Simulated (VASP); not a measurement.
SrTe (space group Fm-3m): computed properties

Computed with PBE GGA with D3 dispersion (Becke-Johnson damping), VASP's PBE PAW potentials (set 64) (plane waves; VASP 6.6.1).

For SrTe, the space group comes out as Fm-3m (225) and the cell comes out as a = 6.6225 Å, b = 6.6225 Å, c = 6.6225 Å, α = 90.00°, β = 90.00°, γ = 90.00°. The volume per atom is 36.31 Å³/atom, the band gap (over mesh and band path) is 1.65 eV and the smallest direct gap (over mesh and band path) is 2.40 eV. The Hill bulk modulus is 36.0 GPa and the Hill shear modulus comes out as 22.3 GPa. The Poisson's ratio is 0.244 and the band-edge character is indirect, Γ to X. The density is 4.92 g/cm³ and the optical Γ-point spectrum comes out as 122 (×3) cm⁻¹. The C11 is 89.8 GPa, the C12 is 9.1 GPa and the C44 is 14.6 GPa.

```yaml
crystal:
  lattice:
    - [0.00000, 3.31124, 3.31124]
    - [3.31124, 0.00000, 3.31124]
    - [3.31124, 3.31124, 0.00000]
  atoms:
    - { symbol: Sr, position: [0.00000, 0.00000, 0.00000] }
    - { symbol: Te, position: [0.50000, 0.50000, 0.50000] }
```

Unless said otherwise, spin-orbit coupling is left out, though it shifts the bands of the heavy elements here.

The structure comes from a measured SrTe entry (Fm-3m) of the Crystallography Open Database, whose conditions weren't checked. It was relaxed first, which changed the volume by +7 %. Symmetry was kept, so distortions that lower it aren't found.
